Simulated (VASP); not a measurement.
# NaAu2 (P-3m1) in VASP: notebook, part 2 of 2

VASP 6.6.1.

## 3. Relaxation of cell and atoms, PBE

This run uses another cell than the first one, of 19.20 Å³/atom.

INCAR reads:

```
ALGO = Normal
EDIFF = 1E-6
EDIFFG = -0.01
ENCUT = 600
GGA = PE
IBRION = 2
ISIF = 3
ISMEAR = 0
LASPH = T
LCHARG = F
LREAL = F
LWAVE = F
NELM = 100
NSW = 100
PREC = Accurate
SIGMA = 0.1
```

KPOINTS reads:

```
k-points
0
Gamma
  18 18 6
```

POSCAR reads:

```
NaAu2
1.0
    3.0215361105      0.0000000000      0.0000000000
   -1.5107680553      2.6167270301      0.0000000000
    0.0000000000      0.0000000000      7.2835009242
Na Au
1 2
Direct
    0.0000000000      0.0000000000      0.0000000000
    0.3333333333      0.6666666667      0.3356858362
    0.6666666667      0.3333333333      0.6643141638
```

Potentials or basis: VASP PAW PBE potentials, release 64 (Na_pv, Au).

Started as:

```
$ cat potpaw_PBE.64/Na_pv/POTCAR potpaw_PBE.64/Au/POTCAR > POTCAR
$ mpirun -np 1 vasp_std > vasp.out
```

It took 11 min on 1 thread of Intel Xeon Platinum 8259CL at 2.50GHz (Skylake/Cascade Lake), shared host; peak memory 0.38 GiB.

Results (log left out):

```yaml
Free_energy: -8.0864 eV
Relaxed_volume: 18.91 Å³/atom
Relaxed_cell: a = 2.964 Å, b = 2.964 Å, c = 7.458 Å, α = 90.00°, β = 90.00°, γ = 120.00°
Space_group_after_relaxing_to_0.1_Å: P-3m1 (No. 164)
Energy_gained_by_relaxing: 7.5 meV/atom
Ionic_steps: 8
Pressure_after_relaxing: 0.1 GPa
Largest_force_after_relaxing: 0.005 eV/Å
Band_gap_on_the_k_mesh: zero (an odd number of electrons rules out a gap without spin polarisation)
```

Forces on the atoms (eV/Å):
```
Na   0.000  0.000  0.000
Au   0.000  0.000 -0.005
Au   0.000  0.000  0.005
```

The path:
```csv
step,energy change (eV),largest force (eV/Å),pressure (GPa),volume (Å³)
1,0.0000,0.1287,-0.61,57.59
2,-0.0153,0.1269,-0.01,56.97
3,-0.0192,0.1302,0.65,56.44
4,-0.0216,0.0624,-0.20,57.02
5,-0.0216,0.0610,-0.21,57.03
6,-0.0223,0.0359,-0.08,56.90
7,-0.0225,0.0120,0.03,56.77
8,-0.0225,0.0052,0.06,56.74
```

Final structure:
```cif
data_structure
_symmetry_space_group_name_H-M 'P 1'
_symmetry_Int_Tables_number 1
_cell_length_a 2.9640
_cell_length_b 2.9640
_cell_length_c 7.4576
_cell_angle_alpha 90.000
_cell_angle_beta 90.000
_cell_angle_gamma 120.000
_cell_volume 56.74
loop_
_atom_site_label
_atom_site_type_symbol
_atom_site_fract_x
_atom_site_fract_y
_atom_site_fract_z
_atom_site_occupancy
Na1 Na 0.00000 0.00000 0.00000 1
Au1 Au 0.33333 0.66667 0.33140 1
Au2 Au 0.66667 0.33333 0.66860 1
```

Levels at points of the mesh, in eV from the Fermi level:
| k point | band 13 | band 14 | band 15 | band 16 | band 17 | band 18 |
| --- | --- | --- | --- | --- | --- | --- |
| (0.00, 0.00, 0.00) | -2.98 | -2.47 | -2.47 | -2.43 | 5.79 | 7.36 |
| (0.50, 0.00, 0.00) | -1.78 | 0.08 | 1.00 | 2.16 | 2.51 | 4.26 |
| (0.00, 0.00, 0.50) | -2.97 | -2.48 | -2.48 | -0.09 | 2.56 | 10.91 |
| (0.50, 0.00, 0.50) | -1.78 | 0.03 | 0.83 | 1.80 | 2.27 | 6.15 |

Caveat: spin-orbit coupling is left out, which moves the levels of the heavy elements.

## 4. Single point, PBE

This run uses another cell than the first one, of 19.20 Å³/atom.

INCAR reads:

```
SYSTEM = NaAu2
PREC     = Accurate       ! precision mode
ENCUT    = 520            ! plane-wave cutoff, eV
EDIFF    = 1E-7           ! SCF threshold, eV
ISMEAR   = 0              ! smearing method
SIGMA    = 0.1            ! smearing width, eV
LREAL    = .FALSE.        ! projectors in reciprocal space
LASPH    = .TRUE.         ! aspherical terms in the spheres
NELM     = 100            ! most SCF steps
ALGO     = Normal         ! electronic algorithm
ISIF     = 2              ! what is computed and relaxed
LWAVE    = .FALSE.        ! write WAVECAR
LCHARG   = .TRUE.         ! write CHGCAR
GGA      = PE             ! functional
LELF     = .TRUE.         ! ELF
LVHAR    = .TRUE.       
NBANDS   = 22             ! bands
```

KPOINTS reads:

```
Automatic mesh
0
G
  6 6 4
  0 0 0
```

POSCAR is that of step 3.

Started as:

```
$ cat potpaw_PBE.64/Na_pv/POTCAR potpaw_PBE.64/Au/POTCAR > POTCAR
$ mpirun -np 1 vasp_std > vasp.out
```

Wall time 31 s (1 thread of Intel Xeon Platinum 8259CL at 2.50GHz (Skylake/Cascade Lake), shared host); peak memory 0.19 GiB.

It converged, with:

| Property | Result |
| --- | --- |
| Free energy | -8.0109 eV |
| Pressure | -0.1 GPa |
| Largest force | 0.005 eV/Å |
| Band gap on the k mesh | zero (an odd number of electrons rules out a gap without spin polarisation) |

Forces on the atoms (eV/Å):
```
Na   0.000  0.000  0.000
Au   0.000  0.000  0.005
Au   0.000  0.000 -0.005
```

Levels at points of the mesh, in eV from the Fermi level:
| k point | band 11 | band 12 | band 13 | band 14 | band 15 | band 16 | band 17 | band 18 | band 19 | band 20 |
| --- | --- | --- | --- | --- | --- | --- | --- | --- | --- | --- |
| (0.00, 0.00, 0.00) | -3.08 | -3.04 | -3.04 | -2.43 | -2.43 | -2.24 | 6.21 | 8.20 | 14.30 | 15.09 |
| (0.50, 0.00, 0.00) | -2.58 | -1.96 | -1.85 | 0.01 | 0.83 | 2.10 | 2.29 | 4.34 | 6.07 | 10.02 |
| (0.00, 0.00, 0.50) | -3.96 | -3.03 | -3.03 | -2.44 | -2.44 | 0.22 | 2.93 | 11.91 | 14.17 | 14.89 |
| (0.50, 0.00, 0.50) | -2.58 | -1.96 | -1.85 | -0.03 | 0.75 | 1.53 | 2.06 | 6.45 | 7.05 | 7.26 |

Caveat: the k points lie up to 0.40 Å⁻¹ apart, too coarse for converged energies and pressures of a metal; spin-orbit coupling is left out, which moves the levels of the heavy elements.

## 5. Relaxation of cell and atoms, PBE

This run uses another cell than the first one, of 24.12 Å³/atom.

INCAR reads:

```
PREC = Accurate ; ENCUT = 600
EDIFF = 1E-7 ; ISMEAR = 0
SIGMA = 0.1 ; LREAL = False
LASPH = True ; NELM = 100
ALGO = Normal ; ISIF = 3
LWAVE = False ; LCHARG = False
GGA = PE ; IBRION = 2
NSW = 90 ; EDIFFG = -0.04
```

KPOINTS reads:

```
Automatic mesh
0
Gamma
  6 6 4
```

POSCAR reads:

```
NaAu2
1.0
    3.3503224000      0.0000000000      0.0000000000
   -1.6751612000      2.9014643100      0.0000000000
    0.0000000000      0.0000000000      7.4427645200
Na Au
1 2
Direct
    0.0000000000      0.0000000000      0.0000000000
    0.3333333300      0.6666666700      0.3602107800
    0.6666666700      0.3333333300      0.6397892200
```

Started as:

```
$ cat potpaw_PBE.64/Na_pv/POTCAR potpaw_PBE.64/Au/POTCAR > POTCAR
$ mpirun -np 1 vasp_std > vasp.out
```

Wall time 5 min (1 thread of Intel Xeon Platinum 8259CL at 2.50GHz (Skylake/Cascade Lake), shared host); peak memory 0.23 GiB.

It converged, with:

```
Free energy                           : -8.0117 eV
Relaxed volume                        : 19.17 Å³/atom
Relaxed cell                          : a = 3.018 Å, b = 3.018 Å, c = 7.293 Å, α = 90.00°, β = 90.00°, γ = 120.00°
Space group after relaxing (to 0.1 Å) : P-3m1 (No. 164)
Energy gained by relaxing             : 153.5 meV/atom
Ionic steps                           : 9
Pressure after relaxing               : 0.1 GPa
Largest force after relaxing          : 0.026 eV/Å
Band gap on the k mesh                : zero (an odd number of electrons rules out a gap without spin polarisation)
```

Forces in eV/Å, atoms in the order of the input:
```
Na   0.000  0.000  0.000
Au   0.000  0.000 -0.026
Au   0.000  0.000  0.026
```

Stress tensor (GPa, compression positive):
```
 0.18  0.00  0.00
 0.00  0.18  0.00
 0.00  0.00 -0.12
```

Step by step:
```tsv
step	energy change (eV)	largest force (eV/Å)	pressure (GPa)	volume (Å³)
1	0.0000	0.3234	-5.61	72.35
2	-0.2158	1.0785	-0.87	63.86
3	-0.2262	1.3077	0.89	61.96
4	-0.3858	0.7737	1.69	58.32
5	-0.4256	0.4077	3.56	55.69
6	-0.4493	0.0492	-2.01	59.35
7	-0.4586	0.0797	-0.28	58.01
8	-0.4599	0.0575	-0.15	57.81
9	-0.4605	0.0258	0.08	57.52
```

Final structure:
```xyz
3
Lattice="3.0177 0.0000 0.0000 -1.5088 2.6134 0.0000 0.0000 0.0000 7.2932" Properties=species:S:1:pos:R:3 pbc="T T T"
Na    0.0000    0.0000    0.0000
Au    0.0000    1.7423    2.4516
Au    1.5088    0.8711    4.8417
```

Levels at points of the mesh, in eV from the Fermi level:
```csv
k point,band 11,band 12,band 13,band 14,band 15,band 16,band 17,band 18
"(0.00, 0.00, 0.00)",-3.09,-3.04,-3.04,-2.43,-2.43,-2.26,6.16,8.18
"(0.50, 0.00, 0.00)",-2.57,-1.95,-1.85,0.01,0.85,2.10,2.30,4.35
"(0.00, 0.00, 0.50)",-3.97,-3.03,-3.03,-2.43,-2.43,0.19,2.90,11.90
"(0.50, 0.00, 0.50)",-2.57,-1.95,-1.84,-0.03,0.76,1.54,2.08,6.45
```

Caveat: the k points lie up to 0.40 Å⁻¹ apart in the final cell, too coarse for converged energies and pressures of a metal; the volume moved by over 15 % at a fixed basis, so the end points are rough; spin-orbit coupling is left out, which moves the levels of the heavy elements.

## 6. Summary

| task | cell | k mesh | cutoff (eV) | gap on the mesh (eV) | pressure (GPa) | relaxed volume (Å³/atom) | largest force (eV/Å) |
| --- | --- | --- | --- | --- | --- | --- | --- |
| single point | a = 2.964, b = 2.964, c = 7.461 Å, angles 90.0, 90.0, 120.0°, 3 atoms, atomic positions A | 18 × 18 × 6 | 520 | none | -0.1 | - | - |
| relaxation of cell and atoms | relaxed from a = 3.022, b = 3.022, c = 7.284 Å, angles 90.0, 90.0, 120.0°, 3 atoms, atomic positions B | 18 × 18 × 6 | 600 | none | 0.1 | 18.91 | 0.01 |
| single point | a = 3.022, b = 3.022, c = 7.284 Å, angles 90.0, 90.0, 120.0°, 3 atoms, atomic positions B | 6 × 6 × 4 | 520 | none | -0.1 | - | - |
| relaxation of cell and atoms | relaxed from a = 3.350, b = 3.350, c = 7.443 Å, angles 90.0, 90.0, 120.0°, 3 atoms, atomic positions C | 6 × 6 × 4 | 600 | none | 0.1 | 19.17 | 0.03 |

Alike in all rows: level PBE; potentials or basis VASP PAW PBE potentials, release 64 (Na_pv, Au); no spin polarisation; smearing gaussian 0.1 eV.

Caveats: some runs use coarse meshes; spin-orbit coupling is left out, which moves the levels of the heavy elements; the volume moved by over 15 % at a fixed basis, so the end points are rough (at least some runs).

Absolute energies hang on the potentials; compare differences alone.
